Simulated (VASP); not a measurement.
Consider the following.

```
K2O
1.0
    0.00000     3.17496     3.17496
    3.17496     0.00000     3.17496
    3.17496     3.17496     0.00000
K O
2 1
Direct
  0.25000   0.25000   0.25000
  0.75000   0.75000   0.75000
  0.00000   0.00000   0.00000
```

The numbers are results of PBEsol GGA, VASP's PBE PAW potentials (set 64) (plane waves; VASP), not measurements. Settings: 520 eV cut-off, 9×9×9 Γ-centred mesh, Gaussian smearing of 0.010 eV, potentials K_sv O.

Task: What does the run give for the energy per atom (σ→0)?

Result: 
```
Property                        Value
---------------------  --------------
energy per atom (σ→0)  -3.554 eV/atom
```

The absolute energy has meaning only against runs of the same code, potentials and settings.

The compound is K2O in the antifluorite structure. It was relaxed first.
